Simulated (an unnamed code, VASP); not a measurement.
# ZrS2 in two plane-wave programs

Aim: how closely do two programs agree when they are given the same cell, functional and k mesh? The structure shown is the end of the unnamed-code relaxation below.

Main program and level: unnamed code; plane waves, with VASP 6.6.1 beside it; PBE with D3(BJ).

## (1) The starting structure

It takes space group P-3m1 (No. 164, trigonal). Conventional cell: a = 3.599 Å, b = 3.599 Å, c = 5.741 Å, α = 90.00°, β = 90.00°, γ = 120.00°. Nearest to Zr lie 6 S at 2.55 Å. Nearest to S lie 3 Zr at 2.55 Å. Farther neighbours and most contacts between anions are not listed.

Structure file:

```cif
data_structure
_symmetry_space_group_name_H-M 'P-3m1'
_symmetry_Int_Tables_number 164
_cell_length_a 3.5990
_cell_length_b 3.5990
_cell_length_c 5.7410
_cell_angle_alpha 90.000
_cell_angle_beta 90.000
_cell_angle_gamma 120.000
_cell_volume 64.40
loop_
_atom_site_label
_atom_site_type_symbol
_atom_site_symmetry_multiplicity
_atom_site_Wyckoff_symbol
_atom_site_fract_x
_atom_site_fract_y
_atom_site_fract_z
_atom_site_occupancy
Zr1 Zr 1 a 0.00000 0.00000 0.00000 1
S1 S 2 d 0.66667 0.33333 0.74268 1
```

## (2) the unnamed code: relaxation, PBE with D3(BJ)

The unnamed code runs on its PAW soft_1 files.

This run makes the geometry at which the two programs are then compared.

File input.yaml:

```yaml
crystal:
  lattice:
    - [3.59896185, 0.0, 0.0]
    - [-1.799480925, 3.1167923894, 0.0]
    - [0.0, 0.0, 5.75399808]
  atoms:
    - { symbol: Zr, position: [0.0, 0.0, 0.0] }
    - { symbol: S, position: [0.6666667, 0.3333333, 0.7446935] }
    - { symbol: S, position: [0.3333333, 0.6666667, 0.2553065] }
kpoints:
  mp_grid: { grid: [9, 9, 5] }
scf:
  occupations: { method: fermi_dirac, width: 0.02 }
hamiltonian:
  xc: pbe
  pseudopotentials: { kind: paw, paw: { folder: soft_1 } }
  dispersion: d3bj
basis:
  ecutwfc: 600
output:
  forces: true
  stress: true
relax:
  f_tol: 0.005
  max_steps: 70
  cell: { stress_tol: 0.02, p_target: 0, fix: [a, b, alpha, beta, gamma] }
```

Command:

```
dft run input.yaml --threads 8 --pin off --max-ram 18432MiB --backend cpu --events-out ev --progress --plain --runs-dir out
```

Numbers of over 12 decimals in the logs are rounded to 6 here.

What it wrote:

```text
Engine: dft, aarch64-unknown-linux-gnu
Pseudopotentials: kind: paw
Pseudopotential: Zr, paw, valence charge 12, recommended cutoff 420 eV (normal), soft_1/Zr.paw
Pseudopotential: S, paw, valence charge 6, recommended cutoff 420 eV (normal), soft_1/S.paw
Functional definition: PBE
  parameter kappa = 0.804
  parameter beta = 0.066725
  exchange = pbe_x(kappa = kappa, mu = beta*pi^2/3)
  correlation = pbe_c(beta = beta)
Crystal: 3 atoms, lattice volume = 64.544 Å³
Basis set: ecut = 600 eV, 2177 PW (Γ), exchange–correlation on 60×60×96 points (8 copies of the dense FFT grid, shifted against one another)
Bands: 16, of which v1, the nominal top of the filled ones, is band 12 counted from 1 (11 counted from 0)
Symmetry: 12 space group operations
Space group: P-3m1 (ITA 164), of the structure as read, at distance tolerance 4.0e-5 Å
k-points: 50 of 405
Non-local potential: Zr, projectors of the file, l = 0: 3, l = 1: 2, l = 2: 2, l = 3: 1
Non-local potential: S, projectors of the file, l = 0: 2, l = 1: 2, l = 2: 1
PAW form: soft (Blöchl's): semilocal exchange-correlation on the pseudo side does not see the compensation charge
PAW one-centre angular grid: Zr, 590 points (default); XC on 64 Gauss nodes
PAW one-centre angular grid: S, 110 points (default); XC on 64 Gauss nodes
Initial density: superposition of atomic densities (chi_scale 0.1, normalization cell, long waves kept (reshape's long-wave potential 0.05 eV rms))
Initial wavefunctions: pseudopotential atomic-orbital guess
Functional: x = pbe(κ = 0.804, μ = 0.219515), c = pbe(β = 0.066725)
SCF iter   1: F=—  HF=-5994.998268 eV  |F-HF|=—  |Δ(HF+E_count)|=         —  Δρ=5.22e-2  dr2=6.28e0  ethr=3.10e-3  ⟨swp⟩=6.5  Hψ=4965  notcnv=0
preconditioner: auto → Resta (q_TF=auto, 2.314 Å⁻¹)  ε∞=7.1  [insulator: Δε(μ)=0.293 eV  Ē_g=7.503 eV  σ=0.020 eV  W_gap=1.00  n_scr=22 (ndim 8)  ℏωp=18.5 eV  f_vac=0.000  D(μ)=0.00/eV (n_scr^D=0)  ε∞_Penn≈7.1]
SCF iter   2: F=—  HF=-5993.961383 eV  |F-HF|=—  |Δ(HF+E_count)|=    1.04e0  Δρ=2.44e-2  dr2=1.40e0  ethr=3.10e-3  ⟨swp⟩=3.0  Hψ=1706  notcnv=0
SCF iter   3: F=—  HF=-5993.682529 eV  |F-HF|=—  |Δ(HF+E_count)|=   2.79e-1  Δρ=5.49e-3  dr2=2.51e-2  ethr=3.10e-3  ⟨swp⟩=2.9  Hψ=1379  notcnv=0
SCF iter   4: F=—  HF=-5993.685460 eV  |F-HF|=—  |Δ(HF+E_count)|=   2.93e-3  Δρ=1.29e-3  dr2=2.24e-3  ethr=1.05e-4  ⟨swp⟩=2.2  Hψ=1580  notcnv=0
SCF iter   5: F=—  HF=-5993.686100 eV  |F-HF|=—  |Δ(HF+E_count)|=   6.40e-4  Δρ=4.87e-4  dr2=2.26e-4  ethr=9.32e-6  ⟨swp⟩=2.0  Hψ=1299  notcnv=0
SCF iter   6: F=—  HF=-5993.686377 eV  |F-HF|=—  |Δ(HF+E_count)|=   2.77e-4  Δρ=1.01e-4  dr2=8.16e-6  ethr=9.42e-7  ⟨swp⟩=2.0  Hψ=1220  notcnv=0
SCF iter   7: F=—  HF=-5993.686384 eV  |F-HF|=—  |Δ(HF+E_count)|=   7.42e-6  Δρ=2.51e-5  dr2=5.64e-7  ethr=3.40e-8  ⟨swp⟩=2.0  Hψ=1176  notcnv=0
SCF iter   8: F=-5993.686385 eV  HF=-5993.686385 eV  |F-HF|=2.71e-8  |Δ(HF+E_count)|=   9.46e-7  Δρ=4.75e-6  dr2=1.62e-8  ethr=4.17e-10  ⟨swp⟩=6.0  Hψ=3376  notcnv=0
SCF 1 converged in 8 iterations: F = -5993.686385 eV  dr2 = 1.62e-8
  greatest PAW one-centre occupation: 0.997 electrons in one spin orbital (limit 2), on the Zr atom at site 0 (counted from 0), in its partial waves of l = 0
relax step   1: F+E_penalty+E_count = -5993.68638516 eV  Δ(F+E_penalty+E_count) = +0.000e0 eV  max|allowed force component| = 1.093e-1 eV/Å  Δτ_max = 0.0000 Å  P = +1.576 GPa  Ω = 64.544 Å³  fix = [a, b, alpha, beta, gamma]  reactions: a +2.077, b +2.077 GPa  (8 SCF iters, dr2 threshold 1.00e-7 eV, accepted)
[...]
relax step   2: F+E_penalty+E_count = -5993.68580206 eV  Δ(F+E_penalty+E_count) = +5.831e-4 eV  max|allowed force component| = 1.374e-1 eV/Å  Δτ_max = 0.0261 Å  P = +0.529 GPa  Ω = 64.216 Å³  energy of the carried Pulay correction = +1.709e-6 eV  fix = [a, b, alpha, beta, gamma]  (5 SCF iters, dr2 threshold 3.00e-7 eV, rejected (line search))
[...]
relax step   3: F+E_penalty+E_count = -5993.68738644 eV  Δ(F+E_penalty+E_count) = -1.001e-3 eV  max|allowed force component| = 6.997e-4 eV/Å  Δτ_max = 0.0116 Å  P = +1.105 GPa  Ω = 64.398 Å³  energy of the carried Pulay correction = +7.580e-7 eV  fix = [a, b, alpha, beta, gamma]  reactions: a +1.660, b +1.660 GPa  (8 SCF iters, accepted)
[...]
relax step   4: F+E_penalty+E_count = -5993.68738573 eV  Δ(F+E_penalty+E_count) = +7.143e-7 eV  max|allowed force component| = 6.993e-4 eV/Å  Δτ_max = 0.0000 Å  P = +1.105 GPa  Ω = 64.398 Å³  fix = [a, b, alpha, beta, gamma]  reactions: a +1.660, b +1.660 GPa  stress off target by 6.06e-3 GPa on what of the cell is left free  SCF on the basis re-selected at this cell (its energy is not comparable with the rows above)  (10 SCF iters)
basis re-selected at this cell: Δ(F+E_penalty+E_count) = +7.143e-7 eV, ΔP = -0.000 GPa vs the last step (what re-selecting the basis moved, of the pressure what is left beyond the Pulay correction that the steps carried, after the strain that the cell walked since its last selection, with what the two solves' SCF thresholds leave and, on support functions, any second-order correction that the steps lacked; it is no m [...]
SCF converged after 10 iterations
Free energy (F): -5993.687386 eV
Harris-Foulkes:  -5993.687386 eV  (|F-HF|=0.00e0)
Internal energy: -5993.687386 eV  (E = F + TS)
E sigma→0 (E₀):  -5993.687386 eV
Fermi energy:    8.270916 eV
--- Per-component energies (eV) ---
  E_band       = -147.536508
  E_kinetic    = 528.597219
  E_local      = -1200.894912  (includes V_loc(G=0)·N_el)
  E_nonlocal   = 141.839670
  E_hartree    = 422.970485
  E_xc         = -333.917565
  E_vxc        = -349.964058  (∫ρ·V_xc dr)
  E_paw        = -4180.489634  (= ΣΔE_a)
  E_vpaw       = -113.055396  (= ΣTr[D̂ρ^β])
  E_aug_tail   = -0.000005  (compensation charges beyond the density's cutoff)
  E_ewald      = -1370.683437
  E_disp       = -1.109206  (pairwise vdW)
  E_smearing   = -0.000000  (= −TS)
  E_closure    = 0.000000  (closes the sum)
  Σ components = -5993.687386   (vs F -5993.687386, Δ=0.00e0)
--- Forces (eV/Å), atoms counted from 1 ---
  atom   1  Zr    -0.00000000    -0.00000000     0.00000000
  atom   2  S      0.00000000     0.00000000     0.00069927
  atom   3  S      0.00000000    -0.00000000    -0.00069927
  max |Σ_I F_I| component: 1.08e-19 eV/Å
--- Stress (GPa, compression-positive) ---
        1.660168       0.000000       0.000000
        0.000000       1.660168       0.000000
        0.000000       0.000000      -0.006065
  P = ⅓ Tr σ = 1.1048 GPa (11.048 kbar)
--- Relaxed structure (3 steps of the walk, 2 accepted, 1 SCFs on fresh bases) ---
  F+E_penalty+E_count = -5993.68738573 eV   max|allowed force component| = 6.993e-4 eV/Å   (the final SCF, on the basis selected at the relaxed cell)
  cell:  # Å, volume = 64.3982 Å³
    - [3.598962, 0, 0]
    - [-1.799481, 3.116792, 0]
    - [0, 0, 5.741010]
  atoms:
    - { symbol: Zr, position: [0, 0, 0] }
    - { symbol: S, position: [0.666667, 0.333333, 0.742676] }
    - { symbol: S, position: [0.333333, 0.666667, 0.257324] }
```

Together with a second run for the bands (not shown), it took 9.8 s on 8 threads of Arm Neoverse N1, shared host.

## (3) VASP: single point, PBE with D3(BJ), pair 1

The same cell, functional, mesh and smearing now go to VASP, with its own data sets.

Lines of VASP's logs that name or quote its potential files are left out.

File INCAR:

```
SYSTEM = ZrS2
PREC = Accurate
ENCUT = 500
EDIFF = 1E-06
NELM = 120
ISMEAR = -1
SIGMA = 0.02
LREAL = .FALSE.
ALGO = Normal
GGA = PE
IVDW = 12
NBANDS = 18
LASPH = .TRUE.
LORBIT = 11
LWAVE = .FALSE.
LCHARG = .FALSE.
ISIF = 2
GGA_COMPAT = .FALSE.
EFERMI = MIDGAP
KPAR = 2
```

File POSCAR:

```
ZrS2
1.0
    3.5989618500      0.0000000000      0.0000000000
   -1.7994809250      3.1167923894      0.0000000000
    0.0000000000      0.0000000000      5.7410097233
Zr S
1 2
Direct
    0.0000000000      0.0000000000      0.0000000000
    0.6666666667      0.3333333333      0.7426758680
    0.3333333333      0.6666666667      0.2573241320
```

File KPOINTS:

```
Automatic mesh
0
Gamma
9 9 5
0 0 0
```

The projector-augmented-wave data sets are Zr_sv and S (PBE family, release 64).

Command:

```
mpirun -np 2 vasp_std
```

What it wrote:

```text
[banner, memory and clock lines left out]
running    2 mpi-ranks, on    1 nodes
 distrk:  each k-point on    1 cores,    2 groups
 distr:  one band on    1 cores,    1 groups

 POSCAR found type information on POSCAR ZrS
 POSCAR found :  2 types and       3 ions
 LDA part: xc-table for (Slater+PW92), standard interpolation
 POSCAR, INCAR and KPOINTS ok, starting setup
 FFT: planning ... GRIDC
 FFT: planning ... GRID_SOFT
 FFT: planning ... GRID
 WAVECAR not read
 entering main loop
       N       E                     dE             d eps       ncg     rms          rms(c)
DAV:   1     0.162169704578E+03    0.16217E+03   -0.11933E+04  1808   0.120E+03
DAV:   2    -0.142770238543E+02   -0.17645E+03   -0.17325E+03  2322   0.284E+02
DAV:   3    -0.231153402756E+02   -0.88383E+01   -0.88015E+01  3032   0.586E+01
DAV:   4    -0.233088939553E+02   -0.19355E+00   -0.19336E+00  2496   0.751E+00
DAV:   5    -0.233135303124E+02   -0.46364E-02   -0.46355E-02  2786   0.992E-01    0.168E+01
DAV:   6    -0.213965065645E+02    0.19170E+01   -0.64232E+00  2058   0.144E+01    0.819E+00
DAV:   7    -0.213345919487E+02    0.61915E-01   -0.59526E-01  2622   0.431E+00    0.399E+00
DAV:   8    -0.213411349876E+02   -0.65430E-02   -0.90376E-02  2290   0.187E+00    0.826E-01
DAV:   9    -0.213408823765E+02    0.25261E-03   -0.12240E-02  2070   0.736E-01    0.519E-01
DAV:  10    -0.213411967059E+02   -0.31433E-03   -0.21501E-03  2288   0.353E-01    0.334E-01
DAV:  11    -0.213411258178E+02    0.70888E-04   -0.22010E-04  2256   0.116E-01    0.535E-02
DAV:  12    -0.213411510208E+02   -0.25203E-04   -0.79306E-05  2150   0.580E-02    0.365E-02
DAV:  13    -0.213411479268E+02    0.30940E-05   -0.76983E-06  2168   0.151E-02    0.132E-02
DAV:  14    -0.213411479931E+02   -0.66294E-07   -0.68748E-07  1340   0.482E-03
   1 F= -.22450070E+02 E0= -.22450070E+02  d E =-.117609E-08
```

From OUTCAR (step 3):

```text
ion  position               nearest neighbor table
   1  0.000  0.000  0.000-   2 2.55   3 2.55   2 2.55   3 2.55   2 2.55   3 2.55
   2  0.667  0.333  0.743-   1 2.55   1 2.55   1 2.55
   3  0.333  0.667  0.257-   1 2.55   1 2.55   1 2.55

  LATTYP: Found a hexagonal cell.
 ALAT       =     3.5989618500
 C/A-ratio  =     1.5951849346

 Subroutine GETGRP returns: Found 12 space group operations
 (whereof 12 operations were pure point group operations)

The static configuration has the point symmetry D_3d.

 Found     50 irreducible k-points:

   k-points           NKPTS =     50   k-points in BZ     NKDIM =     50   number of bands    NBANDS=     18

   dimension x,y,z NGX =    28 NGY =   28 NGZ =   42
   dimension x,y,z NGXF=    56 NGYF=   56 NGZF=   84

   ENCUT  =  500.0 eV  36.75 Ry    6.06 a.u.   6.56  6.56 10.47*2*pi/ulx,y,z

   NELECT =      24.0000    total number of electrons

 k-points in reciprocal lattice and weights: Automatic mesh
   0.00000000  0.00000000  0.00000000       0.002
   0.11111111  0.00000000  0.00000000       0.015
   0.22222222  0.00000000  0.00000000       0.015
   0.33333333  0.00000000  0.00000000       0.015
   0.44444444  0.00000000  0.00000000       0.015
   0.11111111  0.11111111  0.00000000       0.015
   0.22222222  0.11111111  0.00000000       0.030
   0.33333333  0.11111111  0.00000000       0.030
   0.44444444  0.11111111  0.00000000       0.015
[...]
-0.22222222 -0.44444444  0.40000000       0.030
   0.33333333  0.33333333  0.40000000       0.010

 average (electrostatic) potential at core
       1 -78.5525       2 -85.2720       3 -85.2720

 E-fermi :   5.7131

 k-point     1 :       0.0000    0.0000    0.0000
  band No.  band energies     occupation
    ...
      8       2.5258      2.00000
      9       2.5258      2.00000
     10       5.2499      2.00000
     11       5.2499      2.00000
     12       5.4080      2.00000
     13       6.8919      0.00000
     14       6.8919      0.00000
     15       7.4726      0.00000
     16      10.0767      0.00000
     17      10.0767      0.00000
    ...

 k-point     2 :       0.1111    0.0000    0.0000
  band No.  band energies     occupation
    ...
      8       2.3906      2.00000
      9       2.6025      2.00000
     10       4.4147      2.00000
     11       4.8876      2.00000
     12       5.3572      2.00000
     13       6.9392      0.00000
     14       7.2965      0.00000
     15       7.6362      0.00000
     16       9.8638      0.00000
     17      10.0836      0.00000
    ...

 k-point     3 :       0.2222    0.0000    0.0000
  band No.  band energies     occupation
    ...
      8       2.1981      2.00000
      9       2.7623      2.00000
     10       3.0011      2.00000
     11       4.3636      2.00000
     12       4.9103      2.00000
     13       6.6973      0.00000
     14       7.9039      0.00000
     15       8.1003      0.00000
     16      10.2156      0.00000
     17      10.2891      0.00000
    ...

 Edisp (eV)   -1.10892

  Total       0.64186     0.64186    -0.00732     0.00000    -0.00000     0.00000
  in kB      15.96898    15.96898    -0.18202     0.00000    -0.00000     0.00000
  external pressure =       10.59 kB  Pullay stress =        0.00 kB

  energy-cutoff  :      500.00
  volume of cell :       64.40
      direct lattice vectors                 reciprocal lattice vectors
     3.598961850  0.000000000  0.000000000     0.277857905  0.160421336  0.000000000
    -1.799480925  3.116792389  0.000000000     0.000000000  0.320842673  0.000000000
     0.000000000  0.000000000  5.741009723     0.000000000  0.000000000  0.174185387

 POSITION                                       TOTAL-FORCE (eV/Angst)
 -----------------------------------------------------------------------------------
      0.00000      0.00000      0.00000         0.000000      0.000000      0.000000
      1.79948      1.03893      4.26371        -0.000000      0.000000     -0.004367
     -0.00000      2.07786      1.47730         0.000000     -0.000000      0.004367
 -----------------------------------------------------------------------------------
    total drift:                               -0.000000     -0.000000      0.000000

  FREE ENERGIE OF THE ION-ELECTRON SYSTEM (eV)
  ---------------------------------------------------
  free  energy   TOTEN  =       -22.4500698212 eV

  energy  without entropy=      -22.4500698201  energy(sigma->0) =      -22.45006982

 total charge
# of ion       s       p       d       tot
------------------------------------------
    1        2.175   6.028   1.475   9.678
    2        1.348   2.415   0.000   3.763
    3        1.348   2.415   0.000   3.763
--------------------------------------------------
tot          4.871  10.859   1.475  17.205

[... 3 further parts left out ...]
```

The gap is read on the k-mesh alone, so it is an upper bound where the band edges lie off the mesh.

## (4) Side by side

Known differences besides the potentials themselves: the cutoff is 600 eV in the unnamed code and 500 eV in VASP; the unnamed code's pressure holds a Pulay correction, VASP's none. Total energies have different zeros and are not compared.

Both answers:

```tsv
quantity	unnamed code	VASP	difference
pressure (GPa)	1.10	1.06	+0.05
gap on the k mesh (eV)	0.635	0.640	-0.005
```

The largest component of a force difference here is 5 meV/Å. A gap on the mesh is an upper bound, since the band edges may lie between its points.

## (5) the unnamed code: relaxation, PBE with D3(BJ)

This run makes the geometry at which the two programs are then compared. The cell compared in this pair holds 67.53 Å³, against 64.40 Å³ for the pair before.

The structure compared here is the end of the unnamed-code relaxation.

Changes to input.yaml since step 2:

```diff
@@ -2,5 +2,5 @@
   lattice:
-    - [3.59896185, 0.0, 0.0]
-    - [-1.799480925, 3.1167923894, 0.0]
-    - [0.0, 0.0, 5.75399808]
+    - [3.7080213, 0.0, 0.0]
+    - [-1.85401065, 3.2112406436, 0.0]
+    - [0.0, 0.0, 5.65104384]
   atoms:
```

Command:

```
dft run input.yaml --threads 8 --pin off --max-ram 18432MiB --backend cpu --events-out ev --progress --plain --runs-dir out
```

What it wrote:

```text
[...]
Crystal: 3 atoms, lattice volume = 67.289 Å³
Basis set: ecut = 600 eV, 2249 PW (Γ), exchange–correlation on 60×60×96 points (8 copies of the dense FFT grid, shifted against one another)
Bands: 16, of which v1, the nominal top of the filled ones, is band 12 counted from 1 (11 counted from 0)
Symmetry: 12 space group operations
[...]
k-points: 50 of 405
[...]
0.000000      -0.000000      -0.014808
  P = ⅓ Tr σ = -1.9957 GPa (-19.957 kbar)
--- Relaxed structure (3 steps of the walk, 2 accepted, 1 SCFs on fresh bases) ---
[...]
cell:  # Å, volume = 67.5348 Å³
    - [3.708021, 0, 0]
    - [-1.854011, 3.211241, 0]
    - [0, 0, 5.671692]
  atoms:
    - { symbol: Zr, position: [0, 0, 0] }
    - { symbol: S, position: [0.666667, 0.333333, 0.748607] }
    - { symbol: S, position: [0.333333, 0.666667, 0.251393] }
[key lines of the parts left out:]
SCF converged after 10 iterations
Free energy (F): -5993.668948 eV
Fermi energy:    7.840540 eV
```

Together with a second run for the bands (not shown), it took 9.4 s on 8 threads of Arm Neoverse N1, shared host.

## (6) VASP: single point, PBE with D3(BJ), pair 2

The same cell, functional, mesh and smearing now go to VASP, with its own data sets.

INCAR is that of step 3.

File POSCAR:

```
ZrS2
1.0
    3.7080213000      0.0000000000      0.0000000000
   -1.8540106500      3.2112406436      0.0000000000
    0.0000000000      0.0000000000      5.6716921906
Zr S
1 2
Direct
    0.0000000000      0.0000000000      0.0000000000
    0.6666666667      0.3333333333      0.7486065223
    0.3333333333      0.6666666667      0.2513934777
```

KPOINTS is that of step 3.

Command:

```
mpirun -np 2 vasp_std
```

What it wrote:

```text
[... set-up lines as in an earlier step ...]
 entering main loop
       N       E                     dE             d eps       ncg     rms          rms(c)
DAV:   1     0.161872791639E+03    0.16187E+03   -0.11849E+04  1800   0.120E+03
DAV:   2    -0.140499215913E+02   -0.17592E+03   -0.17219E+03  2316   0.283E+02
DAV:   3    -0.233702910348E+02   -0.93204E+01   -0.92818E+01  3022   0.597E+01
DAV:   4    -0.235553681642E+02   -0.18508E+00   -0.18491E+00  2530   0.778E+00
[...]
DAV:  11    -0.213766081700E+02    0.16227E-04   -0.13024E-04  2472   0.680E-02    0.607E-02
DAV:  12    -0.213766323211E+02   -0.24151E-04   -0.55369E-05  2016   0.484E-02    0.287E-02
DAV:  13    -0.213766318637E+02    0.45741E-06   -0.16732E-06  2008   0.702E-03
   1 F= -.22430946E+02 E0= -.22430946E+02  d E =-.331724E-10
```

Hardware: 2 MPI ranks of Intel Xeon Platinum 8488C (Sapphire Rapids), shared host.

(Part 1 of 2 ends here.)

[Lines on the potential files, build, host, timing and source positions are cut from VASP's logs without a mark.]

[Logs are printed without paths, hosts, clocks, repeated set-up lines and the standing remarks that a program may print on its own settings, such as how far it seeks lower states.]

[Hosts, paths, dates, database ids (printed as entryN), source tags and the programs' standing remarks are cut or masked in the printed files.]

[VASP runs that did not converge can be left out without a line of their own.]
